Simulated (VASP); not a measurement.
A VASP calculation is set up with these files.

### INCAR
```
SYSTEM = Cu3Au
PREC = Accurate
ENCUT = 400
EDIFF = 1E-6
NELM = 100
ALGO = Normal
LREAL = .FALSE.
LASPH = .TRUE.
ISMEAR = 1
SIGMA = 0.1
GGA = PE
LMAXMIX = 6
LWAVE = .FALSE.
LCHARG = .FALSE.
ISIF = 2
ICHARG = 11
```

### POSCAR
```
Cu3Au
1
    3.8250000000     0.0000000000     0.0000000000
    0.0000000000     3.8250000000     0.0000000000
    0.0000000000     0.0000000000     3.8250000000
Cu Au
3 1
Direct
  0.0000000000   0.5000000000   0.5000000000
  0.5000000000   0.0000000000   0.5000000000
  0.5000000000   0.5000000000   0.0000000000
  0.0000000000   0.0000000000   0.0000000000
```

File KPOINTS:
```
Automatic mesh
0
Gamma
6 6 6
0 0 0
```

POTCAR, in this order: Cu Au (PBE.64 set). Program: vasp_std.

Output

**standard output**
```
 POSCAR found type information on POSCAR CuAu
 POSCAR found :  2 types and       4 ions
 Reading from existing POTCAR
 Reading from existing POTCAR
 LDA part: xc-table for (Slater+PW92), standard interpolation
 WARNING: stress and forces are not correct
 POSCAR, INCAR and KPOINTS ok, starting setup
 WAVECAR not read
 WARNING: CHGCAR is incomplete

 -----------------------------------------------------------------------------
|                                                                             |
|     EEEEEEE  RRRRRR   RRRRRR   OOOOOOO  RRRRRR      ###     ###     ###     |
|     E        R     R  R     R  O     O  R     R     ###     ###     ###     |
|     E        R     R  R     R  O     O  R     R     ###     ###     ###     |
|     EEEEE    RRRRRR   RRRRRR   O     O  RRRRRR       #       #       #      |
|     E        R   R    R   R    O     O  R   R                               |
|     E        R    R   R    R   O     O  R    R      ###     ###     ###     |
|     EEEEEEE  R     R  R     R  OOOOOOO  R     R     ###     ###     ###     |
|                                                                             |
|     ICHARG>10                                                               |
|                                                                             |
|       ---->  I REFUSE TO CONTINUE WITH THIS SICK JOB ... BYE!!! <----       |
|                                                                             |
 -----------------------------------------------------------------------------
```

Q: Read the log: what went wrong, and how is it fixed?

A: The cause: ICHARG = 11 asks for a fixed density, but there is no CHGCAR. VASP stops with an error: ERROR: charge density could not be read from file CHGCAR for ICHARG>10 ----> I REFUSE TO CONTINUE WITH THIS SICK JOB ... BYE!!! <---- To mend it, run self-consistently first and keep its CHGCAR, or remove ICHARG. The plain static run on this cell (PBE GGA, plane waves, VASP's PBE PAW potentials (set 64)) converges, and its OSZICAR ends with
```
   1 F= -.14556230E+02 E0= -.14556516E+02  d E =0.859278E-03
```

The compound is Cu3Au in the L1_2 structure. The cell was not relaxed at this level.
